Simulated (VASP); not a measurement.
Computed with LDA (Ceperley-Alder, Perdew-Zunger), VASP's LDA PAW potentials (set 64) (plane waves; VASP).

A VASP calculation is set up with these files.

**POSCAR**
```
CdTe
1.0
  4.6241929760   0.0000000000   0.0000000000
  0.0000000000   4.6241929760   0.0000000000
  0.0000000000   0.0000000000   6.2964023306
Cd Te
2 2
Direct
  0.0000000000   0.0000000000   0.0000000000
  0.5000000000   0.5000000000   0.5000000000
  0.5000000000   0.0000000000   0.2500000000
  0.0000000000   0.5000000000   0.7500000000
```

**KPOINTS**
```
Regular mesh
0
Gamma
 5 5 4
0 0 0
```

**INCAR**
```
# general
SYSTEM              = CdTe
PREC                = Accurate
ENCUT               = 500
LREAL               = .FALSE.
LASPH               = .TRUE.

# electronic loop
EDIFF               = 1E-6
NELM                = 100
ALGO                = Normal
LMAXMIX             = 4

# smearing
ISMEAR              = 0
SIGMA               = 0.05

# ions
IBRION              = 2
NSW                 = 30
ISIF                = 3
EDIFFG              = -0.01

# output
LWAVE               = .FALSE.
LCHARG              = .FALSE.

# other
LATTICE_CONSTRAINTS = .FALSE. .FALSE. .TRUE.
```

POTCAR, in this order: Cd Te (LDA.64 set). Program: vasp_std.

Output of the run:

### OSZICAR
```
       N       E                     dE             d eps       ncg     rms          rms(c)
DAV:   1     0.226398177638E+03    0.22640E+03   -0.15983E+04   792   0.138E+03
DAV:   2    -0.655070971028E+00   -0.22705E+03   -0.22161E+03   894   0.330E+02
DAV:   3    -0.124141420885E+02   -0.11759E+02   -0.11723E+02   942   0.767E+01
DAV:   4    -0.125650834492E+02   -0.15094E+00   -0.15090E+00   990   0.782E+00
DAV:   5    -0.125665433140E+02   -0.14599E-02   -0.14598E-02   936   0.784E-01    0.842E+00
DAV:   6    -0.121232498873E+02    0.44329E+00   -0.10679E+00   882   0.111E+01    0.661E+00
DAV:   7    -0.120836645576E+02    0.39585E-01   -0.35007E-01   828   0.330E+00    0.227E+00
DAV:   8    -0.120788415381E+02    0.48230E-02   -0.33725E-02   846   0.214E+00    0.765E-01
DAV:   9    -0.120784361239E+02    0.40541E-03   -0.35072E-03   900   0.627E-01    0.216E-01
DAV:  10    -0.120783071684E+02    0.12896E-03   -0.50593E-04   860   0.217E-01    0.744E-02
DAV:  11    -0.120783072044E+02   -0.36081E-07   -0.22075E-04   864   0.139E-01    0.251E-02
DAV:  12    -0.120783042368E+02    0.29676E-05   -0.23852E-05   858   0.525E-02    0.168E-02
DAV:  13    -0.120783047913E+02   -0.55443E-06   -0.42488E-06   864   0.108E-02
   1 F= -.12078305E+02 E0= -.12078305E+02  d E =-.120783E+02
       N       E                     dE             d eps       ncg     rms          rms(c)
DAV:   1    -0.120856430086E+02   -0.73388E-02   -0.20673E-01   822   0.429E+00    0.590E-01
DAV:   2    -0.120801413181E+02    0.55017E-02   -0.15680E-02   900   0.163E+00    0.214E-01
DAV:   3    -0.120794021899E+02    0.73913E-03   -0.14614E-03   828   0.319E-01    0.166E-01
DAV:   4    -0.120791978007E+02    0.20439E-03   -0.26415E-04   864   0.139E-01    0.278E-02
DAV:   5    -0.120791859561E+02    0.11845E-04   -0.49675E-05   864   0.806E-02    0.214E-02
DAV:   6    -0.120791861900E+02   -0.23399E-06   -0.78804E-06   828   0.269E-02
   2 F= -.12079186E+02 E0= -.12079186E+02  d E =-.881399E-03
       N       E                     dE             d eps       ncg     rms          rms(c)
DAV:   1    -0.120904819015E+02   -0.11296E-01   -0.35491E-01   852   0.561E+00    0.772E-01
DAV:   2    -0.120810014330E+02    0.94805E-02   -0.27028E-02   870   0.215E+00    0.280E-01
DAV:   3    -0.120797327512E+02    0.12687E-02   -0.25320E-03   846   0.418E-01    0.218E-01
DAV:   4    -0.120793834918E+02    0.34926E-03   -0.45554E-04   834   0.183E-01    0.365E-02
DAV:   5    -0.120793630888E+02    0.20403E-04   -0.86526E-05   876   0.107E-01    0.280E-02
DAV:   6    -0.120793635235E+02   -0.43468E-06   -0.13892E-05   828   0.358E-02    0.114E-02
DAV:   7    -0.120793628518E+02    0.67176E-06   -0.40850E-06   732   0.245E-02
   3 F= -.12079363E+02 E0= -.12079363E+02  d E =-.105806E-02
       N       E                     dE             d eps       ncg     rms          rms(c)
DAV:   1    -0.120804143391E+02   -0.10508E-02   -0.31687E-02   846   0.168E+00    0.234E-01
DAV:   2    -0.120795730536E+02    0.84129E-03   -0.23941E-03   882   0.643E-01    0.855E-02
DAV:   3    -0.120794602881E+02    0.11277E-03   -0.22030E-04   846   0.124E-01    0.669E-02
DAV:   4    -0.120794279242E+02    0.32364E-04   -0.41206E-05   840   0.539E-02    0.110E-02
DAV:   5    -0.120794260777E+02    0.18465E-05   -0.75013E-06   858   0.313E-02    0.847E-03
DAV:   6    -0.120794261137E+02   -0.36000E-07   -0.11036E-06   450   0.104E-02
   4 F= -.12079426E+02 E0= -.12079426E+02  d E =-.112132E-02
```

**OUTCAR**
```
------------------------ aborting loop because EDIFF is reached ----------------------------------------
  FORCE on cell =-STRESS in cart. coord.  units (eV):
  Direction    XX          YY          ZZ          XY          YZ          ZX
  --------------------------------------------------------------------------------------
  Total       -0.5545865     -0.5545865      0.0253273      0.0000000      0.0000000      0.0000000
  in kB       -6.6487757     -6.6487757      0.3036412      0.0000000      0.0000000      0.0000000
  external PRESSURE =      -4.3313034 kB  Pullay stress =       0.0000000 kB
  volume of cell :      133.64
      direct lattice vectors                 reciprocal lattice vectors
     4.624192976  0.000000000  0.000000000     0.216253951  0.000000000  0.000000000
     0.000000000  4.624192976  0.000000000     0.000000000  0.216253951  0.000000000
     0.000000000  0.000000000  6.249802777     0.000000000  0.000000000  0.160005049
  FREE ENERGIE OF THE ION-ELECTRON SYSTEM (eV)
  ---------------------------------------------------
  free  energy   TOTEN  =       -12.0794261137 eV

  energy  without entropy=      -12.0794261137  energy(sigma->0) =      -12.07942611

 reached required accuracy - stopping structural energy minimisation
```
(Selected blocks of OUTCAR.)

### CONTCAR
```
CdTe
   1.00000000000000
     4.6241929759999998    0.0000000000000000    0.0000000000000000
     0.0000000000000000    4.6241929759999998    0.0000000000000000
     0.0000000000000000    0.0000000000000000    6.2498027774430387
  Cd              Te
     2     2
Direct
     0.0000000000000000    0.0000000000000000    0.0000000000000000
     0.5000000000000000    0.5000000000000000    0.5000000000000000
     0.5000000000000000    0.0000000000000000    0.2500000000000000
     0.0000000000000000    0.5000000000000000    0.7500000000000000
```

The compound is CdTe in the zinc blende structure. This cell is a film held at an in-plane strain of +2 % and +2 %. Symmetry was kept, so distortions that lower it aren't found.
